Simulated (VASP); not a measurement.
Calculation: PBEsol GGA, VASP's PBE PAW potentials (set 64) (plane waves; VASP).

The input files of a VASP run:

### POSCAR
```
ZnSnO3
1
    2.7257430000     1.5737090000     4.8306230000
   -2.7257430000     1.5737090000     4.8306230000
    0.0000000000    -3.1474180000     4.8306230000
Zn Sn O
2 2 6
Direct
  0.2840700000   0.2840700000   0.2840700000
  0.7840700000   0.7840700000   0.7840700000
  0.0018400000   0.0018400000   0.0018400000
  0.5018400000   0.5018400000   0.5018400000
  0.8927700000   0.2128100000   0.6071000000
  0.6071000000   0.8927700000   0.2128100000
  0.2128100000   0.6071000000   0.8927700000
  0.1071000000   0.7128100000   0.3927700000
  0.7128100000   0.3927700000   0.1071000000
  0.3927700000   0.1071000000   0.7128100000
```

**INCAR**
```
SYSTEM = ZnSnO3
PREC = Accurate
ENCUT = 400
EDIFF = 1E-6
NELM = 100
ALGO = Normal
LREAL = .FALSE.
LASPH = .TRUE.
ISMEAR = 0
SIGMA = 0.01
GGA = PS
LMAXMIX = 4
LWAVE = .FALSE.
LCHARG = .FALSE.
ISIF = 2
```

KPOINTS:
```
Automatic mesh
0
Gamma
4 4 4
0 0 0
```

POTCAR, in this order: Zn Sn_d O (PBE.64 set). Program: vasp_std.

Output of the run:

File OSZICAR:
```
       N       E                     dE             d eps       ncg     rms          rms(c)
DAV:   1     0.105692101662E+04    0.10569E+04   -0.35735E+04  1404   0.216E+03
DAV:   2     0.133240948724E+03   -0.92368E+03   -0.89137E+03  1432   0.596E+02
DAV:   3    -0.519035140206E+02   -0.18514E+03   -0.18042E+03  1440   0.236E+02
DAV:   4    -0.656730780163E+02   -0.13770E+02   -0.13588E+02  1664   0.698E+01
DAV:   5    -0.660955183490E+02   -0.42244E+00   -0.42105E+00  1592   0.126E+01    0.177E+01
DAV:   6    -0.578261123739E+02    0.82694E+01   -0.26185E+01  2464   0.973E+01    0.852E+00
DAV:   7    -0.585475076908E+02   -0.72140E+00   -0.93265E+00  1456   0.157E+01    0.609E+00
DAV:   8    -0.585493606532E+02   -0.18530E-02   -0.29580E+00  2084   0.125E+01    0.289E+00
DAV:   9    -0.583469091131E+02    0.20245E+00   -0.71443E-01  2296   0.113E+01    0.637E-01
DAV:  10    -0.583524120735E+02   -0.55030E-02   -0.12372E-01  1528   0.240E+00    0.167E-01
DAV:  11    -0.583528478336E+02   -0.43576E-03   -0.69963E-03  1920   0.123E+00    0.132E-01
DAV:  12    -0.583527766053E+02    0.71228E-04   -0.16154E-03  1832   0.414E-01    0.284E-02
DAV:  13    -0.583527969188E+02   -0.20313E-04   -0.19237E-04  1544   0.891E-02    0.900E-03
DAV:  14    -0.583527977597E+02   -0.84090E-06   -0.16606E-05  1840   0.396E-02    0.672E-03
DAV:  15    -0.583527976284E+02    0.13134E-06   -0.33799E-06  1216   0.231E-02
   1 F= -.58352798E+02 E0= -.58352798E+02  d E =-.123655E-77
```

File OUTCAR:
```
------------------------ aborting loop because EDIFF is reached ----------------------------------------
  FORCE on cell =-STRESS in cart. coord.  units (eV):
  Direction    XX          YY          ZZ          XY          YZ          ZX
  --------------------------------------------------------------------------------------
  Total      -15.4246046    -15.4246152    -14.1068187      0.0000000      0.0000000      0.0000000
  in kB     -198.7746017   -198.7747395   -181.7924903      0.0000000      0.0000000      0.0000000
  external PRESSURE =    -193.1139438 kB  Pullay stress =       0.0000000 kB
  volume of cell :      124.33
      direct lattice vectors                 reciprocal lattice vectors
     2.725743000  1.573709000  4.830623000     0.183436223  0.105906916  0.069004212
    -2.725743000  1.573709000  4.830623000    -0.183436223  0.105906916  0.069004212
     0.000000000 -3.147418000  4.830623000     0.000000000 -0.211813832  0.069004212
  FREE ENERGIE OF THE ION-ELECTRON SYSTEM (eV)
  ---------------------------------------------------
  free  energy   TOTEN  =       -58.3527976284 eV

  energy  without entropy=      -58.3527976284  energy(sigma->0) =      -58.35279763
```
(Selected blocks of OUTCAR.)

### OUTCAR
```
 val. band max:        3.3096064322   @ k =   0.0000   0.0000   0.0000

 cond. band min:       3.9238479962   @ k =   0.0000   0.0000   0.0000


 Fermi energy:         3.4402760018

 k-point     1 :       0.0000    0.0000    0.0000
  band No.  band energies     occupation
      1     -17.0934      2.00000
      2     -17.0934      2.00000
      3     -16.6501      2.00000
      4     -16.6501      2.00000
      5     -16.5756      2.00000
      6     -16.5523      2.00000
      7     -16.5523      2.00000
      8     -16.5208      2.00000
      9     -16.5023      2.00000
     10     -16.5023      2.00000
     11     -14.5427      2.00000
     12     -13.0750      2.00000
     13     -13.0541      2.00000
     14     -13.0541      2.00000
     15     -12.0138      2.00000
     16     -12.0138      2.00000
     17      -4.5211      2.00000
     18      -1.8738      2.00000
     19      -1.8738      2.00000
     20      -1.3169      2.00000
     21      -1.3169      2.00000
     22      -1.1975      2.00000
     23      -1.1949      2.00000
     24      -0.8233      2.00000
     25      -0.8233      2.00000
     26      -0.7763      2.00000
     27      -0.7763      2.00000
     28      -0.6690      2.00000
     29      -0.5692      2.00000
     30      -0.4657      2.00000
     31      -0.4657      2.00000
     32       0.0594      2.00000
     33       0.5671      2.00000
     34       0.6527      2.00000
     35       0.6527      2.00000
     36       2.1899      2.00000
     37       2.1899      2.00000
     38       2.5905      2.00000
     39       2.5905      2.00000
     40       2.8557      2.00000
     41       2.8851      2.00000
     42       2.8851      2.00000
     43       3.3096      2.00000
     44       3.3096      2.00000
     45       3.9238      0.00000
     46       8.4445      0.00000
     47       8.7984      0.00000
     48      10.1367      0.00000
     49      10.9864      0.00000
     50      10.9864      0.00000
     51      11.3775      0.00000
...
```

At this cut-off the stress carries a Pulay error, which pulls relaxed volumes low.  Unless said otherwise, spin-orbit coupling is left out, though it shifts the bands of the heavy elements here.

The structure comes from a computed database's ZnSnO3 entry; how it stands against other phases isn't given here. The cell was not relaxed at this level. The run is one of a series of settings (KPOINTS 4×4×4 Γ-centred mesh against the base run), some of them coarse on purpose.
